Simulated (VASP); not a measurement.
Computed with revPBE GGA, VASP's PBE PAW potentials (set 64) (plane waves; VASP).

VASP input:

**INCAR**
```
# general
SYSTEM  = PbI2
PREC    = Accurate
ENCUT   = 300
LREAL   = .False.
LASPH   = .True.

# electronic loop
EDIFF   = 1E-6
NELM    = 100
ALGO    = Normal
LMAXMIX = 4

# smearing
ISMEAR  = 0
SIGMA   = 0.01

# functional
GGA     = RE

# ions
IBRION  = 2
NSW     = 50
ISIF    = 3
EDIFFG  = -0.01

# output
LWAVE   = .False.
LCHARG  = .False.
```

File KPOINTS:
```
Automatic mesh
0
Gamma
4 4 3
0 0 0
```

### POSCAR
```
PbI2
1
    4.6685040000     0.0000000000     0.0000000000
   -2.3342520000     4.0430430000     0.0000000000
    0.0000000000     0.0000000000     7.3448400000
Pb I
1 2
Direct
  0.0000000000   0.0000000000   0.0000000000
  0.6666670000   0.3333330000   0.7409500000
  0.3333330000   0.6666670000   0.2590500000
```

POTCAR, in this order: Pb_d I (PBE.64 set). Program: vasp_std.

Problem. What will the output report for the number of irreducible k-points (NKPTS), largest plane-wave count, number of space-group operations, FFT grid (NGX, NGY, NGZ)?

Solution. 
```json
{
  "number of irreducible k-points (NKPTS)": "9",
  "largest_plane_wave_count": "1677",
  "number_of_space_group_operations": "12",
  "FFT grid (NGX, NGY, NGZ)": "28 × 28 × 42"
}
```

The structure comes from a computed database's PbI2 entry; how it stands against other phases isn't given here. This run relaxes it. Symmetry was kept, so distortions that lower it aren't found. The run is one of a series of settings (EDIFFG = -0.01, IBRION = 2, ISIF = 3, NSW = 50 against the base run), some of them coarse on purpose.
